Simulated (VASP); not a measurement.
MnF$_{2}$ (rutile) is relaxed at rising pressure, each step from the one before. Symmetry mostly holds the structure type, and other phases were not tried. The mesh follows the cell, and a change of mesh leaves a small step in the series. The large drop in volume before 45 GPa is no such step: there the Mn moments have collapsed to about 0.8 μB, from 4.3 μB at 20 GPa, and the crystal is a metal at this level. This low-spin solution isn't the ground state at 45 GPa: from 30 GPa its enthalpy rises by more than the volume at 30 GPa times the pressure step, so the high-spin state would lie lower. The row therefore doesn't show that pressure has made the low-spin state stable.

Here is the system:

```
MnF2
1.0
    4.75561     0.00000     0.00000
    0.00000     4.75561     0.00000
    0.00000     0.00000     3.21978
Mn F
2 4
Direct
  0.00000   0.00000   0.00000
  0.50000   0.50000   0.50000
  0.30221   0.30221   0.00000
  0.80221   0.19779   0.50000
  0.19779   0.80221   0.50000
  0.69779   0.69779   0.00000
```
Starting moments (μB, in the order of the record's atoms Mn Mn F F F F): 4.4 -4.4 0.0 0.0 0.0 0.0.

Method: LDA (Ceperley-Alder, Perdew-Zunger), VASP's LDA PAW potentials (set 64) (plane waves; VASP). Settings: 620 eV cut-off, 5×5×7 Γ-centred mesh, Gaussian smearing of 0.050 eV (at 45 GPa an 8×8×10 mesh and first-order Methfessel-Paxton smearing of 0.1 eV), potentials Mn_pv F.

```csv
P (GPa),V (Å³/atom),H − H(0) (eV/atom),space group,k-mesh
0,12.14,0.000,P4_2/mnm,5×5×7
5,11.66,0.373,P4_2/mnm,5×5×7
10,11.26,0.732,P4_2/mnm,5×5×7
20,…,…,P4_2/mnm,5×5×7
30,…,…,P4_2/mnm,5×5×7
45,8.30,3.045,P4_2/mnm,8×8×10
```

Question: Some entries are withheld; supply them.

Answer: 
- 30, V (Å³/atom): 10.09
- 30, H − H(0) (eV/atom): 2.063
- 20, V (Å³/atom): 10.59
- 20, H − H(0) (eV/atom): 1.415

Pressures at which the relaxation failed are left out.

The compound is MnF2 in the rutile structure. The spin order is the antiferromagnetic one that the start imposed, though the size of the moments was free to change; other orders were not tried in this run.
